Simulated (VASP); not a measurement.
Calculation: PBEsol GGA, VASP's PBE PAW potentials (set 64) (plane waves; VASP).

Input for VASP

### POSCAR
```
CoPt
1
    2.6582354978     0.0000000000    -0.0000000000
    0.0000000000     2.6582354978     0.0000000000
   -0.0000000000     0.0000000000     3.6540354916
Co Pt
1 1
Direct
  0.0000000000   0.0000000000   0.0000000000
  0.4247621213   0.5000000000   0.5000000000
```

### KPOINTS
```
Automatic mesh
0
Gamma
12 12 10
0 0 0
```

INCAR:
```
# general
SYSTEM  = CoPt
PREC    = Accurate
ENCUT   = 480
LREAL   = F
LASPH   = T

# electronic loop
EDIFF   = 1E-7
NELM    = 100
ALGO    = Normal
LMAXMIX = 6

# smearing
ISMEAR  = 1
SIGMA   = 0.1

# functional
GGA     = PS

# spin
ISPIN   = 2
MAGMOM  = 1.8 0.4

# ions
ISIF    = 2

# output
LWAVE   = F
LCHARG  = F
LORBIT  = 10
```

POTCAR, in this order: Co Pt (PBE.64 set). Program: vasp_std.

Unless said otherwise, spin-orbit coupling is left out, though it shifts the bands of the heavy elements here.

Question: What does the run give for the energy per atom (σ→0), cell moment, pressure, largest force, band gap (on the k-mesh)?

Answer: 
* **energy per atom (σ→0)**: -7.378 eV/atom
* **cell moment**: 2.21 μB
* **band gap (on the k-mesh)**: none (metal, semimetal or under 0.01 eV)
* **pressure**: 2.47 GPa
* **largest force**: 0.931 eV/Å

OSZICAR:
```
...
DAV:  10    -0.147558439848E+02    0.10489E-02   -0.18128E-02 23270   0.176E+00    0.463E-01
DAV:  11    -0.147552761248E+02    0.56786E-03   -0.19803E-03 23148   0.107E+00    0.237E-01
DAV:  12    -0.147549596951E+02    0.31643E-03   -0.36018E-04 23108   0.429E-01    0.798E-02
DAV:  13    -0.147549519976E+02    0.76974E-05   -0.30898E-05 21054   0.833E-02    0.340E-02
DAV:  14    -0.147549505126E+02    0.14850E-05   -0.20090E-05 24334   0.502E-02    0.144E-02
DAV:  15    -0.147549509780E+02   -0.46539E-06   -0.10238E-06 21428   0.196E-02    0.657E-03
DAV:  16    -0.147549509516E+02    0.26364E-07   -0.17189E-07 10262   0.850E-03
   1 F= -.14754951E+02 E0= -.14755159E+02  d E =0.623937E-03  mag=     2.2100
```

The compound is CoPt in the L1_0 structure. This cell was strained or had an atom moved on purpose.
